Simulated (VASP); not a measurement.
## Sr3V2O8 with rev-vdW-DF2 + U: from relaxation to properties

Aim: relax Sr3V2O8 with rev-vdW-DF2 + U, compute its properties on that cell and hold them against experiment. The steps: full relaxation (rev-vdW-DF2 + U), density, ELF and potential (rev-vdW-DF2 + U), bands along the symmetry lines (rev-vdW-DF2 + U), total and projected DOS (rev-vdW-DF2 + U) and vibrations at Γ (rev-vdW-DF2 + U). Left out of this account: 2 further runs (self-consistent run: a volume scan without its fit). The start is a cell from a database of measured crystal structures.

Program: VASP 6.6.1. Level of theory: rev-vdW-DF2, DFT+U (V d 3 eV), spin-polarised from a ferromagnetic start; plane waves and PAW (Sr_sv, V_sv, O). Results are calculated unless marked as measured.

## 1. Set-up

Before any relaxation, the start is as follows. It takes space group R-3m (No. 166, trigonal). The conventional cell has a = 5.621 Å, b = 5.621 Å, c = 20.100 Å, α = 90.00°, β = 90.00°, γ = 120.00°. Nearest to Sr lie 6 O at 2.62 Å. Nearest to Sr lie 10 O at 2.46 to 2.88 Å. Nearest to V lie 4 O at 1.62 to 1.66 Å. Nearest to O lie 1 V at 1.62 Å and 1 Sr at 2.46 Å. O has 1 V at 1.66 Å and 4 Sr at 2.62 to 2.88 Å nearest. Farther neighbours and most contacts between anions are not listed.

Coordinates:

```xyz
13
Lattice="2.8107 4.8683 0.0000 -2.8107 4.8683 0.0000 0.0000 -3.2455 6.6999" Properties=species:S:1:pos:R:3 pbc="T T T"
Sr    0.0000    0.0000    0.0000
Sr    0.0000    6.4910    2.6297
Sr    0.0000    0.0000    4.0702
V     0.0000    3.2455    5.2494
V     0.0000    3.2455    1.4505
O     0.0000    6.4910    0.1655
O     0.0000    0.0000    6.5344
O     1.3556    2.4629    4.6893
O     0.0000    4.8108    4.6893
O    -1.3556    2.4629    4.6893
O    -1.3556    4.0282    2.0106
O     1.3556    4.0282    2.0106
O     0.0000    1.6802    2.0106
```

## 2. Full relaxation (rev-vdW-DF2 + U)

Properties are meant for the cell that this level of theory prefers, so cell and atoms are relaxed first (ISIF = 3) until forces and stress are small; EDIFFG sets the threshold. rev-vdW-DF2 revises the exchange of vdW-DF2 for solids. LUSE_VDW switches on a nonlocal correlation term for dispersion. A Hubbard U penalises fractional filling of the localised shell, which semilocal functionals favour.

INCAR reads:

```
SYSTEM = Sr3V2O8
PREC = Accurate
ENCUT = 520
EDIFF = 1E-06
NELM = 100
ISMEAR = 0
SIGMA = 0.05
LREAL = .FALSE.
ALGO = Normal
GGA = MK
AGGAC = 0
LUSE_VDW = .TRUE.
PARAM1 = 0.1234
PARAM2 = 0.711357
ZAB_VDW = -1.8867
LASPH = .TRUE.
NBANDS = 74
ISPIN = 2
MAGMOM = 0 0 0 2 2 0 0 0 0 0 0 0 0
LDAU = .TRUE.
LDAUTYPE = 2
LDAUL = -1 2 -1
LDAUU = 0 3 0
LDAUJ = 0 0 0
LDAUPRINT = 1
LMAXMIX = 4
LORBIT = 11
LWAVE = .FALSE.
LCHARG = .FALSE.
KPAR = 8
IBRION = 2
NSW = 60
ISIF = 3
EDIFFG = -0.01
```

POSCAR reads:

```
Sr3V2O8
1.0
    2.8107000000      4.8682752048      0.0000000000
   -2.8107000000      4.8682752048      0.0000000000
    0.0000000000     -3.2455168032      6.6999000000
Sr V O
3 2 8
Direct
    0.0000000000      0.0000000000      0.0000000000
    0.7975000000      0.7975000000      0.3925000000
    0.2025000000      0.2025000000      0.6075000000
    0.5945000000      0.5945000000      0.7835000000
    0.4055000000      0.4055000000      0.2165000000
    0.6749000000      0.6749000000      0.0247000000
    0.3251000000      0.3251000000      0.9753000000
    0.7274000000      0.2451000000      0.6999000000
    0.7274000000      0.7274000000      0.6999000000
    0.2451000000      0.7274000000      0.6999000000
    0.2726000000      0.7549000000      0.3001000000
    0.7549000000      0.2726000000      0.3001000000
    0.2726000000      0.2726000000      0.3001000000
```

KPOINTS reads:

```
Automatic mesh
0
Gamma
4 4 4
0 0 0
```

The projector-augmented-wave data sets are Sr_sv, V_sv and O (PBE family, release 64).

Started as:

```console
$ mpirun -np 8 vasp_std
```

The log of the run:

```text
[banner, memory and clock lines left out]
running    8 mpi-ranks, on    1 nodes
 distrk:  each k-point on    1 cores,    8 groups
 distr:  one band on    1 cores,    1 groups

 POSCAR found type information on POSCAR SrV O
 POSCAR found :  3 types and      13 ions
|                                                                             |
|           W    W    AA    RRRRR   N    N  II  N    N   GGGG   !!!           |
|           W    W   A  A   R    R  NN   N  II  NN   N  G    G  !!!           |
|           W    W  A    A  R    R  N N  N  II  N N  N  G       !!!           |
|           W WW W  AAAAAA  RRRRR   N  N N  II  N  N N  G  GGG   !            |
|           WW  WW  A    A  R   R   N   NN  II  N   NN  G    G                |
|           W    W  A    A  R    R  N    N  II  N    N   GGGG   !!!           |
|                                                                             |
|     For optimal performance we recommend to set                             |
|       NCORE = 2 up to number-of-cores-per-socket                            |
|     NCORE specifies how many cores store one orbital (NPAR=cpu/NCORE).      |
|     This setting can greatly improve the performance of VASP for DFT.       |
|     The default, NCORE=1 might be grossly inefficient on modern             |
|     multi-core architectures or massively parallel machines. Do your        |
|     Unfortunately you need to use the default for GW and RPA                |
|     calculations (for HF NCORE is supported but not extensively tested      |
|     yet).                                                                   |
|                                                                             |

|                                                                             |
|               ----> ADVICE to this user running VASP <----                  |
|                                                                             |
|     You have switched on vdW-DFT.                                           |
|     This routine was written and supplied by Jiri Klimes. We recommend      |
|     that you carefully read and cite the following publications:            |
|       J. Klimes, D.R. Bowler, A. Michelides                                 |
|          J. Phys.: Cond Matt. 22 022201 (2010)                              |
|       J. Klimes, D.R. Bowler, A. Michelides                                 |
|          Phys. Rev. B. 83, 195131 (2011)                                    |
|     and references therein.                                                 |
|                                                                             |

|                                                                             |
|               ----> ADVICE to this user running VASP <----                  |
|                                                                             |
|     You enforced a specific xc type in the INCAR file but a different       |
|     [... a line on the potential file left out ...]
|     I HOPE YOU KNOW WHAT YOU ARE DOING!                                     |
|                                                                             |

 LDA part: xc-table for (Slater+PW92), standard interpolation
 POSCAR, INCAR and KPOINTS ok, starting setup
 FFT: planning ... GRIDC
 FFT: planning ... GRID_SOFT
 FFT: planning ... GRID
 WAVECAR not read
 entering main loop
       N       E                     dE             d eps       ncg     rms          rms(c)
DAV:   1     0.105992334225E+04    0.10599E+04   -0.56913E+04  3856   0.142E+03
DAV:   2    -0.140128105461E+02   -0.10739E+04   -0.10287E+04  4468   0.398E+02
DAV:   3    -0.935846189685E+02   -0.79572E+02   -0.78926E+02  4802   0.116E+02
DAV:   4    -0.956029976862E+02   -0.20184E+01   -0.20093E+01  5960   0.170E+01
DAV:   5    -0.956660999452E+02   -0.63102E-01   -0.63080E-01  5392   0.244E+00    0.930E+01
DAV:   6    -0.760428268459E+02    0.19623E+02   -0.13426E+02  5288   0.723E+01    0.338E+01
DAV:   7    -0.754630522698E+02    0.57977E+00   -0.94060E+01  4638   0.682E+01    0.462E+01
DAV:   8    -0.726890675958E+02    0.27740E+01   -0.10660E+01  4808   0.149E+01    0.236E+01
DAV:   9    -0.710671693429E+02    0.16219E+01   -0.28236E+00  5096   0.142E+01    0.344E+00
DAV:  10    -0.710916712355E+02   -0.24502E-01   -0.51602E-01  4716   0.303E+00    0.198E+00
DAV:  11    -0.710739795492E+02    0.17692E-01   -0.78084E-02  4888   0.102E+00    0.636E-01
DAV:  12    -0.710737488214E+02    0.23073E-03   -0.78539E-03  5300   0.442E-01    0.442E-01
DAV:  13    -0.710737969984E+02   -0.48177E-04   -0.29367E-03  4608   0.342E-01    0.202E-01
DAV:  14    -0.710738468252E+02   -0.49827E-04   -0.18685E-04  5168   0.573E-02    0.117E-01
DAV:  15    -0.710738563672E+02   -0.95421E-05   -0.28629E-05  4864   0.243E-02    0.433E-02
DAV:  16    -0.710738565096E+02   -0.14240E-06   -0.21098E-05  4702   0.222E-02    0.111E-02
DAV:  17    -0.710738558241E+02    0.68555E-06   -0.59062E-06  4552   0.109E-02
   1 F= -.71073856E+02 E0= -.71073856E+02  d E =-.710739E+02  mag=    -0.0002
 curvature:   0.00 expect dE= 0.000E+00 dE for cont linesearch  0.000E+00
 trial: gam= 0.00000 g(F)=  0.602E+01 g(S)=  0.204E+01 ort = 0.000E+00 (trialstep = 0.100E+01)
 search vector abs. value=  0.806E+01
 bond charge predicted
       N       E                     dE             d eps       ncg     rms          rms(c)
DAV:   1    -0.744123324105E+02   -0.33385E+01   -0.18834E+03  4200   0.207E+02    0.681E+01
DAV:   2    -0.952801233797E+02   -0.20868E+02   -0.17057E+02  4426   0.893E+01    0.358E+01
DAV:   3    -0.683996126299E+02    0.26881E+02   -0.36293E+01  4474   0.357E+01    0.283E+01
DAV:   4    -0.678881569482E+02    0.51146E+00   -0.97452E+00  4716   0.125E+01    0.134E+01
DAV:   5    -0.681598676280E+02   -0.27171E+00   -0.33302E+00  5446   0.760E+00    0.986E+00
DAV:   6    -0.677433230556E+02    0.41654E+00   -0.10368E+00  5268   0.589E+00    0.691E+00
DAV:   7    -0.677457764565E+02   -0.24534E-02   -0.16558E-01  5326   0.218E+00    0.422E+00
DAV:   8    -0.676918044003E+02    0.53972E-01   -0.32155E-01  5054   0.222E+00    0.168E+00
DAV:   9    -0.676942685861E+02   -0.24642E-02   -0.94072E-02  4466   0.212E+00    0.116E+00
DAV:  10    -0.676827505229E+02    0.11518E-01   -0.22264E-02  4536   0.115E+00    0.312E-01
DAV:  11    -0.676819812239E+02    0.76930E-03   -0.23707E-03  4640   0.368E-01    0.154E-01
DAV:  12    -0.676818327605E+02    0.14846E-03   -0.50152E-04  4520   0.147E-01    0.207E-02
DAV:  13    -0.676818338785E+02   -0.11180E-05   -0.37429E-05  5576   0.249E-02    0.602E-03
DAV:  14    -0.676818339010E+02   -0.22503E-07   -0.12415E-06  3504   0.617E-03
   2 F= -.67681834E+02 E0= -.67681834E+02  d E =0.339202E+01  mag=    -0.0000
[... from here on, the cycles between the ionic steps are left out ...]
   3 F= -.72145693E+02 E0= -.72145693E+02  d E =-.107184E+01  mag=     0.0000
   4 F= -.72155951E+02 E0= -.72155951E+02  d E =-.108210E+01  mag=     0.0000
   5 F= -.72156612E+02 E0= -.72156612E+02  d E =-.108276E+01  mag=    -0.0000
   6 F= -.72132562E+02 E0= -.72132562E+02  d E =0.240496E-01  mag=     0.0000
   7 F= -.72195070E+02 E0= -.72195070E+02  d E =-.384580E-01  mag=    -0.0000
   8 F= -.72224119E+02 E0= -.72224119E+02  d E =-.290490E-01  mag=    -0.0000
   9 F= -.72224513E+02 E0= -.72224513E+02  d E =-.294428E-01  mag=     0.0000
  10 F= -.72226612E+02 E0= -.72226612E+02  d E =-.209986E-02  mag=    -0.0000
  11 F= -.72226613E+02 E0= -.72226613E+02  d E =-.209998E-02  mag=     0.0000
  12 F= -.72227957E+02 E0= -.72227957E+02  d E =-.134434E-02  mag=     0.0000
  13 F= -.72227962E+02 E0= -.72227962E+02  d E =-.134937E-02  mag=     0.0000
  14 F= -.72227954E+02 E0= -.72227954E+02  d E =0.839345E-05  mag=     0.0000
  15 F= -.72228098E+02 E0= -.72228098E+02  d E =-.135591E-03  mag=     0.0000
  16 F= -.72228118E+02 E0= -.72228118E+02  d E =-.202006E-04  mag=    -0.0000
  17 F= -.72228123E+02 E0= -.72228123E+02  d E =-.255128E-04  mag=     0.0000
  18 F= -.72228136E+02 E0= -.72228136E+02  d E =-.131734E-04  mag=     0.0000
  19 F= -.72228148E+02 E0= -.72228148E+02  d E =-.246579E-04  mag=     0.0000
  20 F= -.72228156E+02 E0= -.72228156E+02  d E =-.781589E-05  mag=    -0.0000
  21 F= -.72228159E+02 E0= -.72228159E+02  d E =-.111677E-04  mag=    -0.0000
 curvature:  -1.74 expect dE=-0.719E-04 dE for cont linesearch -0.193E-05
 ZBRENT: interpolating
 opt :   0.8589  next Energy=   -72.228160 (dE=-0.119E-04)
 bond charge predicted
       N       E                     dE             d eps       ncg     rms          rms(c)
DAV:   1    -0.722281595020E+02   -0.21720E-06   -0.36260E-04  4368   0.132E-01    0.121E-02
DAV:   2    -0.722281608450E+02   -0.13430E-05   -0.24256E-05  4160   0.219E-02    0.529E-03
DAV:   3    -0.722281606940E+02    0.15097E-06   -0.12405E-06  2760   0.801E-03
  22 F= -.72228161E+02 E0= -.72228161E+02  d E =-.129446E-04  mag=     0.0000
 curvature:  -0.62 expect dE=-0.240E-04 dE for cont linesearch -0.135E-05
 trial: gam= 0.00000 g(F)=  0.253E-04 g(S)=  0.136E-04 ort =-0.130E-04 (trialstep = 0.373E+00)
 search vector abs. value=  0.389E-04
 reached required accuracy - stopping structural energy minimisation
```

Elapsed: 49 min, on 8 MPI ranks of Intel Xeon Platinum 8488C (Sapphire Rapids), shared host; peak memory 8.8 GiB.

The logs omit lines about the potential files and the build; timing stands in the text.

[end of part 1 of 6]

[Lines on the potential files, build, host, timing and source positions are cut from VASP's logs without a mark.]

[Logs are printed without paths, hosts, clocks, repeated set-up lines and the standing remarks that a program may print on its own settings, such as how far it seeks lower states.]

[Hosts, paths, dates, database ids (printed as entryN), source tags and the programs' standing remarks are cut or masked in the printed files.]

[A measured line is paired with the nearest computed mode of its activity, which favours agreement.]

[In band tables of VASP the shares of atoms and orbitals are scaled to a sum of 1 inside the atoms' spheres.]
